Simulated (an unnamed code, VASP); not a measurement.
**SnH5CBr3N2 (CH(NH2)2SnBr3) in two plane-wave programs**

Aim: how closely do two programs agree when they are given the same cell, functional and k mesh? The cell is generated by rule, not measured, and may not be a known phase. The cell is taken from a series of runs on this material, whose earlier steps may have relaxed, scaled, displaced or heated it; both programs get it as it stands.

Calculated with the unnamed code; plane waves, with VASP 6.6.1 beside it; HSE06.

The structure was built from a prototype and need not be the compound's stable phase.

## Step 1: Set-up

The cell holds 12 atoms: 1 C, 5 H, 2 N, 1 Sn and 3 Br. Its edges and angles: a = 5.985 Å, b = 5.977 Å, c = 5.986 Å, α = 90.4°, β = 80.6°, γ = 89.7°.

Coordinates:

```
C H N Sn Br
1.0
     5.96504    0.01395    0.49054
     0.01395    5.97709   -0.01935
     0.49054   -0.01935    5.96556
C H N Sn Br
1 5 2 1 3
Cartesian
  5.8561 5.6291 0.6063
  5.5446 4.6429 0.9530
  4.9231 5.6298 5.1263
  1.3784 5.7080 1.4952
  5.9226 1.0664 5.1721
  1.2695 1.1183 0.4722
  5.6728 0.1625 5.5896
  0.8843 0.2087 0.7508
  3.1941 2.9788 3.2468
  3.2566 3.0202 6.0312
  3.2323 5.7784 3.2018
  0.4191 2.9810 3.2102
```

## Step 2: unnamed code: single point, HSE06

The unnamed code runs on its default PAW (the set named soft_2) files.

A single point takes one fixed geometry, so differences don't come from the geometry; what else differs is listed under the comparison.

input.yaml reads:

```yaml
crystal:
  lattice:
    - [5.9650402997, 0.0139485565, 0.4905424432]
    - [0.0139485565, 5.9770895952, -0.0193469738]
    - [0.4905424432, -0.0193469738, 5.9655557176]
  atoms:
    - { symbol: C, position: [-0.0224595485, 0.9395827893, 0.0243059134] }
    - { symbol: H, position: [-0.0794076576, 0.7749073919, 0.086559174] }
    - { symbol: "N", position: [0.8798313547, 0.0279401068, 0.8647150535] }
    - { symbol: "N", position: [0.138742556, 0.0349695132, 0.1145529407] }
    - { symbol: H, position: [0.7573282442, 0.9427134544, -0.1998994836] }
    - { symbol: H, position: [0.2094024073, 0.9552630306, 0.2365187075] }
    - { symbol: H, position: [0.9273978723, 0.1788159711, 0.7913101401] }
    - { symbol: H, position: [0.207232286, 0.1868091371, 1.0627159899] }
    - { symbol: Sn, position: [0.4927506775, 0.4988571491, 0.5053532406] }
    - { symbol: Br, position: [0.4646301024, 0.5073658856, -0.0255486707] }
    - { symbol: Br, position: [0.4985847295, -0.03278435, 0.498851885] }
    - { symbol: Br, position: [0.0248636346, 0.5004252111, 0.5377023858] }
kpoints:
  mp_grid: { grid: [4, 4, 4] }
  band_path:
    path: [[0.0, 0.0, 0.0], [0.5, 0.0, 0.0], [0.5, 0.5, 0.0], [0.5, 0.5, 0.5]]
    npoints: 1
hamiltonian:
  xc: hse06
scf:
  occupations: { method: fixed }
  n_extra_bands: 8
output:
  eigenvalues: true
```

The run is started by

```console
dft run input.yaml --threads 3 --pin off --max-ram 92160MiB --backend cuda --devices 1 --max-vram 13GiB --events-out ev --progress --plain --runs-dir out
```

Numbers of over 12 decimals in the logs are rounded to 6 here.

What it wrote:

```text
scf.n_extra_bands = 8 over 27 filled bands (N_el = 54.0): the run solves 35 bands
GPUs: using 1 of 1 available (devices: 1).
Engine: dft, x86_64-unknown-linux-gnu
Pseudopotentials: kind: paw
Pseudopotential: C, paw, valence charge 4, recommended cutoff 420 eV (normal), C.paw
Pseudopotential: H, paw, valence charge 1, recommended cutoff 420 eV (normal), H.paw
Pseudopotential: N, paw, valence charge 5, recommended cutoff 420 eV (normal), N.paw
Pseudopotential: Sn, paw, valence charge 14, recommended cutoff 420 eV (normal), Sn.paw
Pseudopotential: Br, paw, valence charge 7, recommended cutoff 420 eV (normal), Br.paw
Functional definition: HSE06
  parameter a = 0.25
  parameter omega = 0.11/bohr
  exchange = pbe_x - a*pbe_x_sr(omega) + a*exact_x_sr(omega)
  correlation = pbe_c
davidson cushion auto → on  (no smearing: the cushion is to keep the highest requested band from converging to the state above it; pin scf.eigensolver.cushion to override)
device memory: the entry about to start is reckoned to put 2.6 GiB on a device that reports 57.9 GiB free (of which the cap on the GPU budget leaves the run 13.0 GiB)
GPU FFT provider: cuFFT
GPU libraries: cuBLAS 13.8.2, cuFFT 12.4.0, cuSOLVER 12.3.4
Crystal: 12 atoms, lattice volume = 211.251 Å³
Basis set: ecut = 420 eV, 4089 PW (Γ)
Bands: 35, of which v1, the nominal top of the filled ones, is band 27 counted from 1 (26 counted from 0)
Symmetry: 1 space group operations
Space group: P1 (ITA 1), of the structure as read, at distance tolerance 6.0e-5 Å
k-points: 36 of 64 (time reversal used)
Non-local potential: C, projectors of the file, l = 0: 2, l = 1: 2, l = 2: 1
Non-local potential: H, projectors of the file, l = 0: 2, l = 1: 1
Non-local potential: N, projectors of the file, l = 0: 2, l = 1: 2, l = 2: 1
Non-local potential: Sn, projectors of the file, l = 0: 2, l = 1: 2, l = 2: 2, l = 3: 2
Non-local potential: Br, projectors of the file, l = 0: 2, l = 1: 2, l = 2: 2
PAW form: soft (Blöchl's): semilocal exchange-correlation on the pseudo side does not see the compensation charge
PAW frozen core: C, regenerated for the run's functional, and the local potential with it (the file was generated under x = pbe(κ = 0.804, μ = 0.219515), c = pbe(β = 0.066725))
PAW frozen core: N, regenerated for the run's functional, and the local potential with it (the file was generated under x = pbe(κ = 0.804, μ = 0.219515), c = pbe(β = 0.066725))
PAW frozen core: Sn, regenerated for the run's functional, and the local potential with it (the file was generated under x = pbe(κ = 0.804, μ = 0.219515), c = pbe(β = 0.066725))
PAW frozen core: Br, regenerated for the run's functional, and the local potential with it (the file was generated under x = pbe(κ = 0.804, μ = 0.219515), c = pbe(β = 0.066725))
PAW one-centre angular grid: C, 110 points (default); XC on 64 Gauss nodes
PAW one-centre angular grid: H, 110 points (default); XC on 64 Gauss nodes
PAW one-centre angular grid: N, 110 points (default); XC on 64 Gauss nodes
PAW one-centre angular grid: Sn, 590 points (default); XC on 64 Gauss nodes
PAW one-centre angular grid: Br, 110 points (default); XC on 64 Gauss nodes
Initial density: superposition of atomic densities (neutral atoms: chi_scale 0, normalization atom), corrected by the library's trained network
Initial wavefunctions: pseudopotential atomic-orbital guess
GPU buffer pool allocated for 81000 grid points (all kernels)
GPU transforms: local potential and band sums: pruned to the plane-wave sphere, on 45×40×45
Functional: x = pbe(κ = 0.804, μ = 0.219515), c = pbe(β = 0.066725), warm-up for x = pbe(κ = 0.804, μ = 0.219515) + 0.25 (exact − pbe) at short range (hse, ω = 0.207870 Å⁻¹), c = pbe(β = 0.066725); HSE06 as pw.x's `hse` composes it (authors' and Libxc's form: `xc: wpbeh`)
SCF iter   1: F=—  HF=-15477.653254 eV  |F-HF|=—  |Δ(HF+E_count)|=         —  Δρ=2.96e-3  dr2=2.87e-2  ethr=1.77e-3  ⟨swp⟩=11.5  Hψ=6325  notcnv=0
preconditioner: auto → none  [insulator: Δε(μ)=1.415 eV  Ē_g=10.868 eV  n_scr=32 (ndim 8)  ℏωp=16.2 eV  f_vac=0.075]
SCF iter   2: F=—  HF=-15477.647247 eV  |F-HF|=—  |Δ(HF+E_count)|=   6.01e-3  Δρ=1.43e-3  dr2=3.68e-3  ethr=5.31e-5  ⟨swp⟩=4.9  Hψ=3917  notcnv=0  defer=2
SCF iter   3: F=—  HF=-15477.646662 eV  |F-HF|=—  |Δ(HF+E_count)|=   5.85e-4  Δρ=5.46e-4  dr2=4.98e-4  ethr=6.82e-6  ⟨swp⟩=3.1  Hψ=3337  notcnv=0
iter 4 solved again at ethr=8.02e-8 eV; its pass at ethr=9.22e-7 eV (dr2=4.33e-5 eV) is discarded
SCF iter   4: F=-15477.646796 eV  HF=-15477.646798 eV  |F-HF|=1.79e-6  |Δ(HF+E_count)|=   1.36e-4  Δρ=1.58e-4  dr2=4.40e-5  ethr=8.02e-8  ⟨swp⟩=3.0  Hψ=6637  notcnv=0
SCF 1 stopped early in 4 iterations: F = -15477.646796 eV  dr2 = 4.40e-5
  greatest PAW one-centre occupation: 0.992 electrons in one spin orbital (limit 2), on the Sn atom at site 8 (counted from 0), in its partial waves of l = 2
device memory: the entry about to start is reckoned to put 3.1 GiB (of the 3.3 GiB reckoned in all, the device holds 0.2 GiB already) on a device that reports 59.7 GiB free (of which the cap on the GPU budget leaves the run 12.9 GiB)
GPU FFT provider: cuFFT
GPU libraries: cuBLAS 13.8.2, cuFFT 12.4.0, cuSOLVER 12.3.4
Initial density: handed on by an earlier stage of this run
Initial wavefunctions: those handed on with the density
GPU buffer pool allocated for 81000 grid points (all kernels)
GPU transforms: local potential and band sums: pruned to the plane-wave sphere, on 45×40×45
Functional: x = pbe(κ = 0.804, μ = 0.219515) + 0.25 (exact − pbe) at short range (hse, ω = 0.207870 Å⁻¹), c = pbe(β = 0.066725); HSE06 as pw.x's `hse` composes it (authors' and Libxc's form: `xc: wpbeh`)
Exchange kernel: α = 0.2500, screened, ω = 0.2079 Å⁻¹, Wigner–Seitz truncation, v(0) = 1046.7690 eV·Å³, q-mesh 4×4×4, nearest image of the exchange supercell L = 23.91 Å, pair-density grid 30×30×30, without the augmentation charges, whose exchange is taken in its separable form by FFT convolution over the k-point mesh (sized by the pseudopotential files, 40×40×40 at the most), smooth part of the exact exchange by density-matrix convolution in up to 11.47 GiB of GPU memory as planned if the GPU has room (build and FFT work areas not counted)
Frozen-core exchange: fock
SCF iter   1: F=—  HF=-15487.320263 eV  |F-HF|=—  |Δ(HF+E_count)|=         —  Δρ=5.31e-3  dr2=5.30e-2  ethr=8.14e-7  ⟨swp⟩=10.0  Hψ=7642  notcnv=0
preconditioner: auto → none  [insulator: Δε(μ)=1.955 eV  Ē_g=12.529 eV  n_scr=32 (ndim 8)  ℏωp=16.2 eV  f_vac=0.070]
SCF iter   2: F=—  HF=-15487.302443 eV  |F-HF|=—  |Δ(HF+E_count)|=   1.78e-2  Δρ=2.08e-3  dr2=6.33e-3  ethr=8.14e-7  ⟨swp⟩=5.4  Hψ=5524  notcnv=0
SCF iter   3: F=—  HF=-15487.315206 eV  |F-HF|=—  |Δ(HF+E_count)|=   1.28e-2  Δρ=1.29e-3  dr2=2.56e-3  ethr=8.14e-7  ⟨swp⟩=5.0  Hψ=4805  notcnv=0
SCF iter   4: F=—  HF=-15487.314349 eV  |F-HF|=—  |Δ(HF+E_count)|=   8.56e-4  Δρ=3.06e-4  dr2=1.53e-4  ethr=8.14e-7  ⟨swp⟩=3.9  Hψ=3944  notcnv=0
SCF iter   5: F=—  HF=-15487.314621 eV  |F-HF|=—  |Δ(HF+E_count)|=   2.72e-4  Δρ=2.20e-4  dr2=1.16e-4  ethr=1.81e-7  ⟨swp⟩=5.2  Hψ=3798  notcnv=0  defer=7
SCF iter   6: F=-15487.314583 eV  HF=-15487.314591 eV  |F-HF|=8.29e-6  |Δ(HF+E_count)|=   3.01e-5  Δρ=6.79e-5  dr2=1.03e-5  ethr=1.81e-7  ⟨swp⟩=3.1  Hψ=3372  notcnv=0
SCF 2 stopped early in 6 iterations: F = -15487.314583 eV  dr2 = 1.03e-5
  greatest PAW one-centre occupation: 0.993 electrons in one spin orbital (limit 2), on the Sn atom at site 8 (counted from 0), in its partial waves of l = 2
hybrid outer 1: dexx = +1.607e-2 eV, tail = 9.05e-5 eV
GPU FFT provider: cuFFT
GPU libraries: cuBLAS 13.8.2, cuFFT 12.4.0, cuSOLVER 12.3.4
GPU buffer pool allocated for 81000 grid points (all kernels)
GPU transforms: local potential and band sums: pruned to the plane-wave sphere, on 45×40×45
Exchange kernel: α = 0.2500, screened, ω = 0.2079 Å⁻¹, Wigner–Seitz truncation, v(0) = 1046.7690 eV·Å³, q-mesh 4×4×4, nearest image of the exchange supercell L = 23.91 Å, pair-density grid 30×30×30, without the augmentation charges, whose exchange is taken in its separable form by FFT convolution over the k-point mesh (sized by the pseudopotential files, 40×40×40 at the most), smooth part of the exact exchange by density-matrix convolution in up to 9.42 GiB of GPU memory as planned if the GPU has room (build and FFT work areas not counted)
Frozen-core exchange: fock
SCF iter   1: F=—  HF=-15487.315166 eV  |F-HF|=—  |Δ(HF+E_count)|=         —  Δρ=3.99e-5  dr2=1.77e-6  ethr=8.38e-7  ⟨swp⟩=4.5  Hψ=3059  notcnv=0
preconditioner: auto → none  [insulator: Δε(μ)=1.957 eV  Ē_g=12.509 eV  n_scr=32 (ndim 8)  ℏωp=16.2 eV  f_vac=0.074]
SCF iter   2: F=—  HF=-15487.315169 eV  |F-HF|=—  |Δ(HF+E_count)|=   2.48e-6  Δρ=2.84e-5  dr2=1.29e-6  ethr=2.84e-9  ⟨swp⟩=6.3  Hψ=5106  notcnv=0  defer=14
iter 3 solved again at ethr=9.66e-11 eV; its pass at ethr=2.22e-9 eV (dr2=5.21e-8 eV) is discarded
SCF iter   3: F=-15487.315168 eV  HF=-15487.315168 eV  |F-HF|=4.90e-9  |Δ(HF+E_count)|=   3.50e-7  Δρ=8.34e-6  dr2=5.94e-8  ethr=9.66e-11  ⟨swp⟩=3.1  Hψ=6153  notcnv=0  defer=1
SCF 3 converged in 3 iterations: F = -15487.315168 eV  dr2 = 5.94e-8
hybrid outer 2: dexx = +1.585e-6 eV, tail = 1.54e-7 eV, Δε = 2.76e-3 eV (about 1.39e-4 eV left of the loop's levels)
device memory: the entry about to start is reckoned to put 0.9 GiB on a device that reports 65.9 GiB free (of which the cap on the GPU budget leaves the run 13.0 GiB)
NSCF: frozen V_eff on 4 k-points
hybrid SCF converged: 2 outer / 9 inner (+4 warm-up), last move |dexx| = 1.59e-6 eV, tail = 1.54e-7 eV
Stability not checked: this state was not tested for a lower state beside it, because the functional holds exact exchange (a hybrid, or Hartree-Fock), whose exchange loop this test does not read (fock_operator; see scf.lower_state_search)
Free energy (F): -15487.315169 eV
Frozen-core exchange: fock
Harris-Foulkes:  -15487.315169 eV  (|F-HF|=4.90e-9)
Internal energy: -15487.315169 eV  (E = F + TS)
E sigma→0 (E₀):  -15487.315169 eV
Fermi energy:    2.498458 eV
--- Per-component energies (eV) ---
  E_band       = -476.483848
  E_kinetic    = 1005.107639
  E_local      = -3205.012862  (includes V_loc(G=0)·N_el)
  E_nonlocal   = 301.706462
  E_hartree    = 1305.388540
  E_xc         = -1095.051567
  E_vxc        = -538.587515  (∫ρ·V_xc dr)
  E_exx        = -121.135709  (= α·E_x^exact, valence–valence)
  E_paw        = -11410.029917  (= ΣΔE_a)
  E_vpaw       = -408.198507  (= ΣTr[D̂ρ^β])
  E_aug_tail   = -0.006089  (compensation charges beyond the density's cutoff)
  E_ewald      = -2267.389374
  E_core_change = -0.892292  (= ΣΔE_core)
  E_smearing   = -0.000000  (= −TS)
  E_closure    = -0.000000  (closes the sum)
  Σ components = -15487.315169   (vs F -15487.315169, Δ=0.00e0)
--- Band table (eV; the first three rows and the last of 36) ---
  k-point 0: bands = [... 23 lower, -0.0940, -0.0619, -0.0267, 0.4074, 6.2832, 7.0132, 7.9898, 8.6215, ... 4 higher]
  k-point 1: bands = [... 23 lower, -0.1620, -0.0798, 0.0232, 0.4523, 6.3215, 6.7289, 7.5098, 8.1708, ... 4 higher]
  k-point 2: bands = [... 23 lower, -0.1813, -0.0895, 0.0523, 0.9359, 5.3312, 6.3497, 7.8575, 8.2104, ... 4 higher]
  k-point 35: bands = [... 23 lower, 0.1935, 0.3097, 0.3861, 2.4985, 4.4554, 4.6621, 4.8844, 6.3284, ... 4 higher]
```

The job ended after 45 s (1 × NVIDIA H100 80GB HBM3 (shared by up to 6 runs) with 3 threads of AMD EPYC 7R13 (Zen 3), shared host; peak memory 1.8 GiB).

(Continued in part 2 of 2.)

[Lines on the potential files, build, host, timing and source positions are cut from VASP's logs without a mark.]

[Logs are printed without paths, hosts, clocks, repeated set-up lines and the standing remarks that a program may print on its own settings, such as how far it seeks lower states.]

[Hosts, paths, dates, database ids (printed as entryN), source tags and the programs' standing remarks are cut or masked in the printed files.]

[VASP runs that did not converge can be left out without a line of their own.]
